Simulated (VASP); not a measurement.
All values below come from LDA (Ceperley-Alder, Perdew-Zunger), VASP's LDA PAW potentials (set 64) (plane waves; VASP).

Input for VASP

**POSCAR**
```
Cu2Se
1
    0.0000000000     2.8125172635     2.8125172635
    2.8125172635     0.0000000000     2.8125172635
    2.8125172635     2.8125172635     0.0000000000
Cu Se
2 1
Direct
  0.5000000000   0.5000000000   0.5000000000
  0.2500000000   0.2500000000   0.2500000000
  0.0000000000   0.0000000000   0.0000000000
```

INCAR:
```
SYSTEM = Cu2Se
PREC = Accurate
ENCUT = 400
EDIFF = 1E-7
NELM = 100
ALGO = Normal
LREAL = .FALSE.
LASPH = .TRUE.
ISMEAR = 0
SIGMA = 0.05
LMAXMIX = 4
LWAVE = .FALSE.
LCHARG = .FALSE.
LORBIT = 11
ICHARG = 11
```

**KPOINTS**
```
k-points along high-symmetry lines
15
Line-mode
Reciprocal
  0.000000   0.000000   0.000000 ! GAMMA
 -0.500000  -0.500000   0.000000 ! X

 -0.500000  -0.500000   0.000000 ! X
 -0.375000  -0.375000   0.250000 ! U

 -0.375000   0.000000   0.375000 ! K
  0.000000   0.000000   0.000000 ! GAMMA

  0.000000   0.000000   0.000000 ! GAMMA
  0.000000   0.000000   0.500000 ! L

  0.000000   0.000000   0.500000 ! L
 -0.500000  -0.250000   0.250000 ! W

 -0.500000  -0.250000   0.250000 ! W
 -0.500000  -0.500000   0.000000 ! X
```

POTCAR, in this order: Cu Se (LDA.64 set). Program: vasp_std. Read from the step before: CHGCAR.

Output of the run:

**OUTCAR**
```
 ion  position               nearest neighbor table
   1  0.500  0.500  0.500-   2 2.44   2 2.44   2 2.44   2 2.44
   2  0.250  0.250  0.250-   3 2.44   3 2.44   3 2.44   1 2.44   3 2.44   1 2.44   1 2.44   1 2.44
  LATTYP: Found a face centered cubic cell.
 ALAT       =     5.6250345270
 Subroutine PRICEL returns:
 Original cell was already a primitive cell.
 Subroutine GETGRP returns: Found 24 space group operations
The static configuration has the point symmetry T_d .
The dynamic configuration has the point symmetry T_d .
 Subroutine INISYM returns: Found 24 space group operations
   k-points           NKPTS =     90   k-points in BZ     NKDIM =     90   number of bands    NBANDS=     18
   number of dos      NEDOS =    301   number of ions     NIONS =      3
   total plane-waves  NPLWV =  21952
   dimension x,y,z NGX =    28 NGY =   28 NGZ =   28
   dimension x,y,z NGXF=    56 NGYF=   56 NGZF=   56
   ions per type =               2   1
   PREC   = accura    normal or accurate (medium, high low for compatibility)
   ISTART =      0    job   : 0-new  1-cont  2-samecut
   ICHARG =     11    charge: 1-file 2-atom 10-const
   ISPIN  =      1    spin polarized calculation?
   LNONCOLLINEAR =      F non collinear calculations
   LSORBIT =      F    spin-orbit coupling
   INIWAV =      1    electr: 0-lowe 1-rand  2-diag
   ENCUT  =  400.0 eV  29.40 Ry    5.42 a.u.   6.49  6.49  6.49*2*pi/ulx,y,z
...
```

OSZICAR:
```
       N       E                     dE             d eps       ncg     rms          rms(c)
DAV:   1     0.165479288509E+03    0.16548E+03   -0.11437E+04  3248   0.197E+03
DAV:   2    -0.312026281033E+01   -0.16860E+03   -0.16452E+03  3246   0.334E+02
DAV:   3    -0.126725087132E+02   -0.95522E+01   -0.92921E+01  4328   0.103E+02
DAV:   4    -0.129168251023E+02   -0.24432E+00   -0.23673E+00  4234   0.146E+01
DAV:   5    -0.129206531342E+02   -0.38280E-02   -0.38254E-02  3972   0.158E+00
DAV:   6    -0.129207659506E+02   -0.11282E-03   -0.11280E-03  4252   0.245E-01
DAV:   7    -0.129207707959E+02   -0.48452E-05   -0.48449E-05  3990   0.424E-02
DAV:   8    -0.129207710070E+02   -0.21116E-06   -0.21140E-06  3842   0.835E-03
DAV:   9    -0.129207710185E+02   -0.11425E-07   -0.11328E-07  2544   0.186E-03
   1 F= -.12920771E+02 E0= -.12917829E+02  d E =-.588455E-02
```

File OUTCAR:
```
 val. band max:        6.6524779175   @ k =  -0.5000  -0.5000   0.0000

 cond. band min:       6.6632390185   @ k =  -0.4911  -0.4911   0.0179



 k-point     1 :       0.0000    0.0000    0.0000
  band No.  band energies     occupation
      1      -8.2720      2.00000
      2       1.8690      2.00000
      3       1.8690      2.00000
      4       1.8690      2.00000
      5       2.9739      2.00000
      6       2.9739      2.00000
      7       3.9843      2.00000
      8       3.9843      2.00000
      9       3.9843      2.00000
     10       4.8384      2.00000
     11       4.8384      2.00000
     12       5.3401      2.00000
     13       6.5819      1.95457
     14       6.5819      1.95457
     15       6.5819      1.95457
     16      12.2159      0.00000
     17      12.2159      0.00000
     18      12.2159      0.00000

 k-point     2 :      -0.0357   -0.0357    0.0000
  band No.  band energies     occupation
      1      -8.2582      2.00000
      2       1.8106      2.00000
      3       1.8715      2.00000
      4       1.8715      2.00000
      5       2.9799      2.00000
      6       2.9819      2.00000
      7       3.9560      2.00000
      8       3.9752      2.00000
      9       3.9752      2.00000
     10       4.8345      2.00000
     11       4.8411      2.00000
     12       5.3193      2.00000
     13       6.5637      1.98805
     14       6.5637      1.98805
     15       6.7008      0.17320
     16      12.1080      0.00000
     17      12.2205      0.00000
     18      12.2205      0.00000

 k-point     3 :      -0.0714   -0.0714    0.0000
  band No.  band energies     occupation
      1      -8.2172      2.00000
      2       1.6494      2.00000
      3       1.8790      2.00000
      4       1.8790      2.00000
      5       2.9968      2.00000
      6       2.9987      2.00000
      7       3.8851      2.00000
      8       3.9484      2.00000
      9       3.9484      2.00000
     10       4.8228      2.00000
...
```

The density is held fixed in this step, so its total energy and stress have no physical meaning.

The structure comes from a computed database's Cu2Se entry (F-43m); how it stands against other phases isn't given here. It was relaxed first, which changed the volume by -8 %.
